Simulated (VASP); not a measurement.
# LuPd (Pm-3m) in VASP: single point with PBEsol

Aim: the single point of LuPd with PBEsol.

Program: VASP 6.6.1. These are calculated values, not measurements. Logs are shortened: lines on timing, memory, paths and dates and some standing lists are left out, and cuts for length are marked.

## 1. The crystal as given

The structure is cubic, space group Pm-3m (No. 221). Conventional cell: a = 3.390 Å, b = 3.390 Å, c = 3.390 Å, α = 90.00°, β = 90.00°, γ = 90.00°. Lu (site symmetry m-3m) is surrounded by 8 Pd at 2.94 Å. Around Pd (site symmetry m-3m) lie 8 Lu at 2.94 Å.

The cell comes from a database or a generator and needn't be the stable form of this composition.

## 2. Single point, PBEsol

Contents of INCAR:

```
SYSTEM = LuPd
PREC = Accurate ; ENCUT = 520
EDIFF = 1E-6 ; ISMEAR = 0
SIGMA = 0.1 ; LREAL = .False.
LASPH = .True. ; NELM = 60
ALGO = Normal ; ISIF = 2
LWAVE = .False. ; LCHARG = .True.
GGA = PS ; LELF = .True.
LVHAR = .True. ; NBANDS = 24
```

Contents of KPOINTS:

```
regular mesh
0
Gamma
  12 12 12
  0 0 0
```

Contents of POSCAR:

```
LuPd
1.0
    3.3897775192      0.0000000000      0.0000000000
    0.0000000000      3.3897775192      0.0000000000
    0.0000000000      0.0000000000      3.3897775192
Lu Pd
1 1
Direct
    0.0000000000      0.0000000000      0.0000000000
    0.5000000000      0.5000000000      0.5000000000
```

Potentials or basis: VASP PAW PBE potentials, release 64 (Lu, Pd).

The run is started by

```sh
$ cat potpaw_PBE.64/Lu/POTCAR potpaw_PBE.64/Pd/POTCAR > POTCAR
$ mpirun -np 1 vasp_std > vasp.out
```

OUTCAR:

```text
SYSTEM = LuPd
   PREC = Accurate
   ENCUT = 520
   EDIFF = 1E-6
   ISMEAR = 0
   LREAL = .False.
   LASPH = .True.
   NELM = 60
   ISIF = 2
   GGA = PS

 ion  position               nearest neighbor table
   1  0.000  0.000  0.000-   2 2.94   2 2.94   2 2.94   2 2.94   2 2.94   2 2.94   2 2.94   2 2.94

   2  0.500  0.500  0.500-   1 2.94   1 2.94   1 2.94   1 2.94   1 2.94   1 2.94   1 2.94   1 2.94

  LATTYP: Found a simple cubic cell.
 ALAT       =     3.3897775192

  Lattice vectors:

 A1 = (   3.3897775192,   0.0000000000,   0.0000000000)
 A2 = (   0.0000000000,   3.3897775192,   0.0000000000)
 A3 = (   0.0000000000,   0.0000000000,   3.3897775192)

Analysis of symmetry for initial positions (statically):
=====================================================================
 Subroutine PRICEL returns:
 Original cell was already a primitive cell.

 Routine SETGRP: Setting up the symmetry group for a
 simple cubic supercell.

 Subroutine GETGRP returns: Found 48 space group operations
 (whereof 48 operations were pure point group operations)
 out of a pool of 48 trial point group operations.

The static configuration has the point symmetry O_h .

Analysis of symmetry for dynamics (positions and initial velocities):
=====================================================================
 Subroutine PRICEL returns:
 Original cell was already a primitive cell.

 Routine SETGRP: Setting up the symmetry group for a
 simple cubic supercell.

 Subroutine GETGRP returns: Found 48 space group operations
 (whereof 48 operations were pure point group operations)
 out of a pool of 48 trial point group operations.

The dynamic configuration has the point symmetry O_h .

 Subroutine INISYM returns: Found 48 space group operations
 (whereof 48 operations are pure point group operations),
 and found     1 'primitive' translations

----------------------------------------------------------------------------------------

                                     Primitive cell

  volume of cell :      38.9505

  direct lattice vectors                    reciprocal lattice vectors
     3.389777519  0.000000000  0.000000000     0.295004611  0.000000000  0.000000000
     0.000000000  3.389777519  0.000000000     0.000000000  0.295004611  0.000000000
     0.000000000  0.000000000  3.389777519     0.000000000  0.000000000  0.295004611

  length of vectors
     3.389777519  3.389777519  3.389777519     0.295004611  0.295004611  0.295004611

  position of ions in fractional coordinates (direct lattice)
     0.000000000  0.000000000  0.000000000
     0.500000000  0.500000000  0.500000000

  ion indices of the primitive-cell ions
   primitive index   ion index
                 1           1
                 2           2

----------------------------------------------------------------------------------------

 KPOINTS: regular mesh

Automatic generation of k-mesh.
 Grid dimensions read from file:
 generate k-points for:   12   12   12

 Generating k-lattice:

  Cartesian coordinates                     Fractional coordinates (reciprocal lattice)
     0.024583718  0.000000000  0.000000000     0.083333333  0.000000000  0.000000000
     0.000000000  0.024583718  0.000000000     0.000000000  0.083333333  0.000000000
     0.000000000  0.000000000  0.024583718     0.000000000  0.000000000  0.083333333

  Length of vectors
     0.024583718  0.024583718  0.024583718

  Shift w.r.t. Gamma in fractional coordinates (k-lattice)
     0.000000000  0.000000000  0.000000000

 Subroutine IBZKPT returns following result:
 ===========================================

 Found     84 irreducible k-points:

 Following reciprocal coordinates:
            Coordinates               Weight
  0.000000  0.000000  0.000000      1.000000
  0.083333  0.000000  0.000000      6.000000
  0.166667  0.000000  0.000000      6.000000
  0.250000  0.000000  0.000000      6.000000
  0.333333  0.000000  0.000000      6.000000
  0.416667  0.000000  0.000000      6.000000
[... 16 lines left out ...]
  0.333333  0.333333  0.000000     12.000000
  0.416667  0.333333  0.000000     24.000000
 [... further k-points ...]
   k-points           NKPTS =     84   k-points in BZ     NKDIM =     84   number of bands    NBANDS=     24
   number of dos      NEDOS =    301   number of ions     NIONS =      2
   total plane-waves  NPLWV =  21952
   dimension x,y,z NGX =    28 NGY =   28 NGZ =   28
   dimension x,y,z NGXF=    56 NGYF=   56 NGZF=   56
   ions per type =               1   1
   NGX,Y,Z   is equivalent  to a cutoff of  13.73, 13.73, 13.73 a.u.
   NGXF,Y,Z  is equivalent  to a cutoff of  27.46, 27.46, 27.46 a.u.
 SYSTEM =  LuPd
   PREC   = accura    normal or accurate (medium, high low for compatibility)
   ISTART =      0    job   : 0-new  1-cont  2-samecut
   ICHARG =      2    charge: 1-file 2-atom 10-const
   ISPIN  =      1    spin polarized calculation?
   LNONCOLLINEAR =      F non collinear calculations
   LSORBIT =      F    spin-orbit coupling
   LASPH  =      T    aspherical Exc in radial PAW
   ENCUT  =  520.0 eV  38.22 Ry    6.18 a.u.   6.30  6.30  6.30*2*pi/ulx,y,z
   NELM   =     60;   NELMIN=  2; NELMDL= -5     # of ELM steps
   EDIFF  = 0.1E-05   stopping-criterion for ELM
   LREAL  =      F    real-space projection
   EDIFFG = 0.1E-04   stopping-criterion for IOM
   NSW    =      0    number of steps for IOM
   IBRION =     -1    ionic relax: 0-MD 1-quasi-New 2-CG
   NFREE  =      0    steps in history (QN), initial steepest desc. (CG)
   ISIF   =      2    stress and relaxation
   ISYM   =      2    0-nonsym 1-usesym 2-fastsym
   POTIM  = 0.5000    time-step for ionic-motion
   TEBEG  =    0.0;   TEEND  =   0.0 temperature during run
   PSTRESS=    0.0 pullay stress
   NELECT =      35.0000    total number of electrons
   NUPDOWN=      -1.0000    fix difference up-down
   EMIN   =  10.00;   EMAX   =-10.00  energy-range for DOS
   EFERMI =   0.00;   METHOD = LEGACY
   ISMEAR =     0;   SIGMA  =   0.10  broadening in eV -4-tet -1-fermi 0-gaus
   EFERMI_NEDOS =   21; number of points for ismear=-14 and -15
   IALGO  =     38    algorithm
   IMIX   =      4    mixing-type and parameters
     AMIX     =   0.40;   BMIX     =  1.00
     AMIX_MAG =   1.60;   BMIX_MAG =  1.00
  volume/ion in A,a.u.               =      19.48       131.43
  Fermi-wavevector in a.u.,A,eV,Ry     =   1.579767  2.985326 33.955559  2.495663
  Thomas-Fermi vector in A             =   2.680096
   LORBIT       =      0    0 simple, 1 ext, 2 COOP (PROOUT), +10 PAW based schemes
   GGA     = PS    functional components
   LHFCALC =     F    Hartree Fock is set to
   AEXX    =    0.0000 exact exchange contribution
   IVDW    =     0    specifies the selected vdW correction
   LEPSILON=     F    determine dielectric tensor
   LRPA    =     F    only Hartree local field effects (RPA)
 non-spin polarized calculation
 Gauss-broadening in eV      SIGMA  =   0.10
  energy-cutoff  :      520.00
  volume of cell :       38.95
 maximum number of plane-waves:      1068
 NGX is ok and might be reduce to    28
   NGX = 13   NGY = 13   NGZ = 13

 number of electron      35.0000022 magnetization

 Free energy of the ion-electron system (eV)
  ---------------------------------------------------
  ext. energy  EPLUGINS =         0.00000000
  ---------------------------------------------------
  free energy    TOTEN  =       -12.71548988 eV

  energy without entropy =      -12.70809724  energy(sigma->0) =      -12.71179356

 E-fermi :   5.8964     XC(G=0): -12.3538

 val. band max:        5.8634325407   @ k =   0.4167   0.3333   0.2500
 cond. band min:       5.9256235902   @ k =   0.4167   0.3333   0.0000
 fundamental gap:      0.0621910495
 Fermi energy:         5.8964202960

 k-point     1 :       0.0000    0.0000    0.0000
  band No.  band energies     occupation
      1     -50.3130      2.00000
      2     -20.8609      2.00000
      3     -20.8609      2.00000
      4     -20.8609      2.00000
      5      -1.3586      2.00000
      6       0.9825      2.00000
[... 16 lines left out ...]
     23      13.2351      0.00000
     24      13.2351      0.00000

 k-point     2 :       0.0833    0.0000    0.0000
  band No.  band energies     occupation
      1     -50.3121      2.00000
      2     -20.8852      2.00000
      3     -20.8594      2.00000
      4     -20.8594      2.00000
      5      -1.2265      2.00000
      6       0.9417      2.00000
[... 16 lines left out ...]
     23      12.8121      0.00000
     24      14.0374      0.00000

 k-point     3 :       0.1667    0.0000    0.0000
  band No.  band energies     occupation
      1     -50.3096      2.00000
      2     -20.9509      2.00000
      3     -20.8553      2.00000
      4     -20.8553      2.00000
      5      -0.8418      2.00000
      6       0.8824      2.00000
[... 16 lines left out ...]
     23      12.0176      0.00000
     24      15.3476      0.00000

 k-point     4 :       0.2500    0.0000    0.0000
  band No.  band energies     occupation
      1     -50.3061      2.00000
      2     -21.0391      2.00000
      3     -20.8496      2.00000
      4     -20.8496      2.00000
      5      -0.2398      2.00000
      6       0.8380      2.00000
[... 16 lines left out ...]
     23      11.5878      0.00000
     24      16.7584      0.00000

 k-point     5 :       0.3333    0.0000    0.0000
  band No.  band energies     occupation
      1     -50.3027      2.00000
      2     -21.1257      2.00000
      3     -20.8439      2.00000
      4     -20.8439      2.00000
      5       0.5130      2.00000
      6       0.8092      2.00000
[... 16 lines left out ...]
     23      11.8185      0.00000
     24      18.2039      0.00000

 k-point     6 :       0.4167    0.0000    0.0000
  band No.  band energies     occupation
      1     -50.3002      2.00000
      2     -21.1882      2.00000
      3     -20.8397      2.00000
      4     -20.8397      2.00000
      5       0.7934      2.00000
      6       0.9253      2.00000
[... 16 lines left out ...]
     23      12.4050      0.00000
     24      18.5248      0.00000
[... 379 lines left out ...]
 k-point    21 :       0.4167    0.2500    0.0000
  band No.  band energies     occupation
      1     -50.2939      2.00000
      2     -21.1608      2.00000
      3     -21.0009      2.00000
      4     -20.8229      2.00000
      5       0.8469      2.00000
      6       0.9009      2.00000
[... 16 lines left out ...]
     23      12.7461      0.00000
     24      15.5482      0.00000

 k-point    22 :       0.5000    0.2500    0.0000
  band No.  band energies     occupation
      1     -50.2931      2.00000
      2     -21.1823      2.00000
      3     -20.9983      2.00000
      4     -20.8210      2.00000
      5       0.8600      2.00000
      6       0.8905      2.00000
[... 16 lines left out ...]
     23      12.8643      0.00000
     24      15.7428      0.00000

 k-point    23 :       0.3333    0.3333    0.0000
  band No.  band energies     occupation
      1     -50.2931      2.00000
      2     -21.0955      2.00000
      3     -21.0822      2.00000
      4     -20.8202      2.00000
      5       0.8300      2.00000
      6       0.9285      2.00000
[... 16 lines left out ...]
     23      12.7110      0.00000
     24      14.8351      0.00000

 k-point    24 :       0.4167    0.3333    0.0000
  band No.  band energies     occupation
      1     -50.2908      2.00000
      2     -21.1471      2.00000
      3     -21.0796      2.00000
      4     -20.8144      2.00000
      5       0.8619      2.00000
      6       0.9181      2.00000
[... 16 lines left out ...]
     23      12.7634      0.00000
     24      14.8656      0.00000

 [... further k-points ...]
[... 5 lines left out ...]
  --------------------------------------------------------------------------------------
  -------------------------------------------------------------------------------------
  Total        0.0539400      0.0539400      0.0539400      0.0000000      0.0000000      0.0000000
  in kB        2.2187489      2.2187489      2.2187489      0.0000000      0.0000000      0.0000000
  external PRESSURE =       2.2187489 kB  Pullay stress =       0.0000000 kB

 VOLUME and BASIS-vectors are now :
 -----------------------------------------------------------------------------
  energy-cutoff  :      520.00
  volume of cell :       38.95
      direct lattice vectors                 reciprocal lattice vectors
     3.389777519  0.000000000  0.000000000     0.295004611  0.000000000  0.000000000
     0.000000000  3.389777519  0.000000000     0.000000000  0.295004611  0.000000000
     0.000000000  0.000000000  3.389777519     0.000000000  0.000000000  0.295004611

 POSITION                                       TOTAL-FORCE (eV/Angst)
 -----------------------------------------------------------------------------------
      0.00000      0.00000      0.00000         0.000000      0.000000      0.000000
      1.69489      1.69489      1.69489         0.000000      0.000000      0.000000
 -----------------------------------------------------------------------------------
    total drift:                               -0.000000      0.000000      0.000000

  FREE ENERGIE OF THE ION-ELECTRON SYSTEM (eV)
  ---------------------------------------------------
  free  energy   TOTEN  =       -12.7154898777 eV

  energy  without entropy=      -12.7080972365  energy(sigma->0) =      -12.71179356
```

Wall time 94 s (1 thread of Intel Xeon Platinum 8259CL at 2.50GHz (Skylake/Cascade Lake), shared host); peak memory 0.23 GiB.

Results:

| Quantity | Value |
| --- | --- |
| Free energy | -12.7155 eV |
| Pressure | 0.2 GPa |
| Band gap on the k mesh | none (metal or under the smearing width) |

Levels at points of the mesh, in eV from the Fermi level:
| k point | band 15 | band 16 | band 17 | band 18 | band 19 | band 20 |
| --- | --- | --- | --- | --- | --- | --- |
| (0.00, 0.00, 0.00) | -2.95 | -2.95 | -2.95 | 1.69 | 1.69 | 5.95 |
| (0.50, 0.00, 0.00) | -3.05 | -3.05 | -2.61 | -0.88 | 0.35 | 2.27 |
| (0.50, 0.50, 0.00) | -3.69 | -2.13 | -0.81 | 0.90 | 0.90 | 2.15 |
| (0.50, 0.50, 0.50) | -2.10 | -2.10 | -1.28 | -1.28 | -1.28 | 4.48 |

Caveat: the PAW data sets were made with another functional, which shifts forces and pressure a little.
